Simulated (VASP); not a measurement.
VASP runs on CeIn₃ (space group Pm-3m) share one base input (PBEsol GGA, plane waves, VASP's PBE PAW potentials (set 64)) and change the settings named in each case.

KPOINTS:
```
Automatic
0
Gamma
 5 5 5
0 0 0
```

**INCAR**
```
ALGO=Normal
EDIFF=1E-6
ENCUT=300
GGA=PS
ISIF=2
ISMEAR=-1
ISPIN=2
LASPH=.True.
LCHARG=.False.
LMAXMIX=6
LORBIT=11
LREAL=.False.
LWAVE=.False.
MAGMOM=1.0 3*0.0
NELM=100
PREC=Accurate
SIGMA=0.1
SYSTEM=CeIn3
```

File POSCAR:
```
CeIn3
1.0
  4.6907400000   0.0000000000   0.0000000000
  0.0000000000   4.6907400000   0.0000000000
  0.0000000000   0.0000000000   4.6907400000
Ce In
1 3
direct
  0.0000000000   0.0000000000   0.0000000000
  0.0000000000   0.5000000000   0.5000000000
  0.5000000000   0.0000000000   0.5000000000
  0.5000000000   0.5000000000   0.0000000000
```

POTCAR, in this order: Ce In_d (PBE.64 set). Program: vasp_std.

```tsv
change	E(σ→0) (eV/atom)	pressure (GPa)	−TS (eV)
base run	-4.3177	-2.92	-0.2089
GGA removed, POTCAR Ce In_d (LDA.64 set)	-4.5512	-4.63	-0.2233
GGA_COMPAT = .FALSE., ISPIN removed, LNONCOLLINEAR = .TRUE., LSORBIT = .TRUE., MAGMOM = 0.0 0.0 1.0 0.0 0.0 0.0 0.0 0.0 0.0 0.0 0.0 0.0, program vasp_ncl	-4.4378	?	?
KPOINTS 6×6×6 Γ-centred mesh	-4.3130	-2.82	-0.2168
```

Question: What belongs in the gaps?

Answer: 
- GGA_COMPAT = .FALSE., ISPIN removed, LNONCOLLINEAR = .TRUE., LSORBIT = .TRUE., MAGMOM = 0.0 0.0 1.0 0.0 0.0 0.0 0.0 0.0 0.0 0.0 0.0 0.0, program vasp_ncl, pressure (GPa): -2.93
- GGA_COMPAT = .FALSE., ISPIN removed, LNONCOLLINEAR = .TRUE., LSORBIT = .TRUE., MAGMOM = 0.0 0.0 1.0 0.0 0.0 0.0 0.0 0.0 0.0 0.0 0.0 0.0, program vasp_ncl, −TS (eV): -0.2143

Energies of different potentials or functionals have different zeros.  Unless said otherwise, spin-orbit coupling is left out, though it shifts the bands of the heavy elements here. At 300 eV the pressure can carry a Pulay error. Going from the 5×5×5 to the 6×6×6 mesh moves the pressure and −TS by more than spin-orbit coupling does, so these runs don't resolve the effect of spin-orbit coupling on either.

Left out are runs that ran out of time, are held back, or changed the cell or the kind of run, fixed moments of cells without a moment, rows past the twelfth, gaps on odd meshes, pressures of charged cells and columns that move by less than the noise.

The structure comes from a measured CeIn3 entry (Pm-3m) of the Crystallography Open Database, whose conditions weren't checked. The cell was not relaxed at this level. With one Ce atom per cell the runs are ferromagnetic, while CeIn₃ orders antiferromagnetically at low temperature. VASP warned that the highest band is occupied, so more bands are needed.
